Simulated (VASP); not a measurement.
Output of a VASP run:

OUTCAR:
```
 ion  position               nearest neighbor table
   1  1.000  0.002  0.003-   2 2.29   2 2.30   2 2.31   2 2.32   2 2.33   2 2.34
   2  0.500  0.498  0.497-   1 2.29   1 2.30   1 2.31   1 2.32   1 2.33   1 2.34
  LATTYP: Found a face centered cubic cell.
 ALAT       =     4.6342800000
 Subroutine PRICEL returns:
 Original cell was already a primitive cell.
 Subroutine GETGRP returns: Found  1 space group operations
The static configuration has the point symmetry C_1 .
The dynamic configuration has the point symmetry C_1 .
 Subroutine INISYM returns: Found  1 space group operations
 Subroutine IBZKPT returns following result:
 Found    504 irreducible k-points:

 Following reciprocal coordinates:
            Coordinates               Weight
  0.000000  0.000000  0.000000      1.000000
  0.100000  0.000000  0.000000      2.000000
  0.000000  0.100000  0.000000      2.000000
  0.000000  0.000000  0.100000      2.000000
  0.100000  0.100000  0.100000      2.000000
  0.200000  0.000000  0.000000      2.000000
  0.000000  0.200000  0.000000      2.000000
  0.000000  0.000000  0.200000      2.000000
  0.200000  0.200000  0.200000      2.000000
  0.300000  0.000000  0.000000      2.000000
  0.000000  0.300000  0.000000      2.000000
  0.000000  0.000000  0.300000      2.000000
  0.300000  0.300000  0.300000      2.000000
  0.400000  0.000000  0.000000      2.000000
  0.000000  0.400000  0.000000      2.000000
  0.000000  0.000000  0.400000      2.000000
  0.400000  0.400000  0.400000      2.000000
  0.500000  0.000000  0.000000      1.000000
  0.000000  0.500000  0.000000      1.000000
  0.000000  0.000000  0.500000      1.000000
  0.500000  0.500000  0.500000      1.000000
  0.100000  0.100000  0.000000      2.000000
  0.000000  0.100000  0.100000      2.000000
  0.100000  0.000000  0.100000      2.000000
  0.200000  0.100000  0.000000      2.000000
  0.000000  0.200000  0.100000      2.000000
  0.100000  0.000000  0.200000      2.000000
  0.100000  0.100000 -0.100000      2.000000
  0.200000  0.100000  0.200000      2.000000
  0.100000  0.200000  0.000000      2.000000
  0.100000 -0.100000 -0.100000      2.000000
  0.200000  0.200000  0.100000      2.000000
  0.000000  0.100000  0.200000      2.000000
 -0.100000  0.100000 -0.100000      2.000000
  0.100000  0.200000  0.200000      2.000000
  0.200000  0.000000  0.100000      2.000000
  0.300000  0.100000  0.000000      2.000000
  0.000000  0.300000  0.100000      2.000000
  0.100000  0.000000  0.300000      2.000000
  0.100000  0.100000 -0.200000      2.000000
   k-points           NKPTS =    504   k-points in BZ     NKDIM =    504   number of bands    NBANDS=     11
   number of dos      NEDOS =    301   number of ions     NIONS =      2
   total plane-waves  NPLWV =  13824
   dimension x,y,z NGX =    24 NGY =   24 NGZ =   24
   dimension x,y,z NGXF=    48 NGYF=   48 NGZF=   48
   ions per type =               1   1
   PREC   = accura    normal or accurate (medium, high low for compatibility)
   ISTART =      0    job   : 0-new  1-cont  2-samecut
   ICHARG =      2    charge: 1-file 2-atom 10-const
   ISPIN  =      1    spin polarized calculation?
   LNONCOLLINEAR =      F non collinear calculations
   LSORBIT =      F    spin-orbit coupling
   INIWAV =      1    electr: 0-lowe 1-rand  2-diag
   ENCUT  =  400.0 eV  29.40 Ry    5.42 a.u.   5.34  5.34  5.34*2*pi/ulx,y,z
   NELM   =    100;   NELMIN=  2; NELMDL= -5     # of ELM steps
   EDIFF  = 0.1E-05   stopping-criterion for ELM
   LREAL  =      F    real-space projection
   NLSPLINE    = F    spline interpolate recip. space projectors
   LMAXMIX     =    6 max onsite mixed and CHGCAR
   VOSKOWN=      0    Vosko Wilk Nusair interpolation
   EDIFFG = 0.1E-04   stopping-criterion for IOM
   NSW    =      0    number of steps for IOM
   NBLOCK =      1;   KBLOCK =      1    inner block; outer block
   IBRION =     -1    ionic relax: 0-MD 1-quasi-New 2-CG
...
```

### OSZICAR
```
       N       E                     dE             d eps       ncg     rms          rms(c)
DAV:   1     0.175040245235E+02    0.17504E+02   -0.67696E+03 11155   0.990E+02
DAV:   2    -0.227486635384E+02   -0.40253E+02   -0.38217E+02 14107   0.192E+02
DAV:   3    -0.241838116955E+02   -0.14351E+01   -0.14183E+01 14017   0.289E+01
DAV:   4    -0.241961033057E+02   -0.12292E-01   -0.12281E-01 13382   0.285E+00
DAV:   5    -0.241962615379E+02   -0.15823E-03   -0.15821E-03 14747   0.257E-01    0.582E+01
DAV:   6    -0.211195255269E+02    0.30767E+01   -0.19832E+01 12320   0.230E+01    0.414E+01
DAV:   7    -0.210562957709E+02    0.63230E-01   -0.60168E-01 12790   0.604E+00    0.247E+01
DAV:   8    -0.210491423022E+02    0.71535E-02   -0.50734E-02 12703   0.226E+00    0.558E+00
DAV:   9    -0.210439391574E+02    0.52031E-02   -0.24503E-02 12526   0.951E-01    0.180E+00
DAV:  10    -0.210437098047E+02    0.22935E-03   -0.95206E-04 13294   0.257E-01    0.369E-01
DAV:  11    -0.210437122355E+02   -0.24309E-05   -0.12756E-04 13002   0.892E-02    0.662E-02
DAV:  12    -0.210437094969E+02    0.27386E-05   -0.66958E-06 12890   0.217E-02    0.662E-02
DAV:  13    -0.210437086951E+02    0.80187E-06   -0.48572E-07  6621   0.734E-03
   1 F= -.21043709E+02 E0= -.21042850E+02  d E =-.171731E-02
```

### OUTCAR
```
------------------------ aborting loop because EDIFF is reached ----------------------------------------
  FORCE on cell =-STRESS in cart. coord.  units (eV):
  Direction    XX          YY          ZZ          XY          YZ          ZX
  --------------------------------------------------------------------------------------
  Total        0.2030283      0.1825313      0.1759136     -0.0101009     -0.0029267     -0.0052417
  in kB       13.0731514     11.7533354     11.3272179     -0.6504034     -0.1884536     -0.3375141
  external PRESSURE =      12.0512349 kB  Pullay stress =       0.0000000 kB
  volume of cell :       24.88
      direct lattice vectors                 reciprocal lattice vectors
     0.000000000  2.317140000  2.317140000    -0.215783250  0.215783250  0.215783250
     2.317140000  0.000000000  2.317140000     0.215783250 -0.215783250  0.215783250
     2.317140000  2.317140000  0.000000000     0.215783250  0.215783250 -0.215783250
 POSITION                                       TOTAL-FORCE (eV/Angst)
 -----------------------------------------------------------------------------------
      0.01264      2.32423      2.32081        -0.199274     -0.112350     -0.058319
      2.30450      2.31005      2.31347         0.199274      0.112350      0.058319
 -----------------------------------------------------------------------------------
    total drift:                               -0.000034     -0.000036     -0.000023
  FREE ENERGIE OF THE ION-ELECTRON SYSTEM (eV)
  ---------------------------------------------------
  free  energy   TOTEN  =       -21.0437086951 eV

  energy  without entropy=      -21.0419913847  energy(sigma->0) =      -21.04285004
```
(Selected blocks of OUTCAR.)

**POSCAR**
```
HfC
1
    0.0000000000     2.3171400000     2.3171400000
    2.3171400000     0.0000000000     2.3171400000
    2.3171400000     2.3171400000     0.0000000000
Hf C
1 1
Direct
 -0.0004060000   0.0019910000   0.0034650000
  0.5004060000   0.4980090000   0.4965350000
```

### Question
Reconstruct the remaining input files.

### Answer
One answer among several that fit: the input of the run itself, PBE GGA, plane waves, VASP's PBE PAW potentials (set 64).

### KPOINTS
```
kpoints
0
Gamma
  10 10 10
```

**INCAR**
```
! general
SYSTEM  = HfC
PREC    = Accurate
ENCUT   = 400
LREAL   = .False.
LASPH   = .True.

! electronic loop
EDIFF   = 1E-6
NELM    = 100
ALGO    = Normal
LMAXMIX = 6

! smearing
ISMEAR  = 0
SIGMA   = 0.1

! functional
GGA     = PE

! ions
ISIF    = 2

! output
LWAVE   = .False.
LCHARG  = .False.
```

POTCAR, in this order: Hf_pv C (PBE.64 set). Program: vasp_std.

At this cut-off the stress carries a Pulay error, which pulls relaxed volumes low.

The structure comes from a computed database's HfC entry; how it stands against other phases isn't given here. The cell was not relaxed at this level, atoms are displaced from their ideal sites.
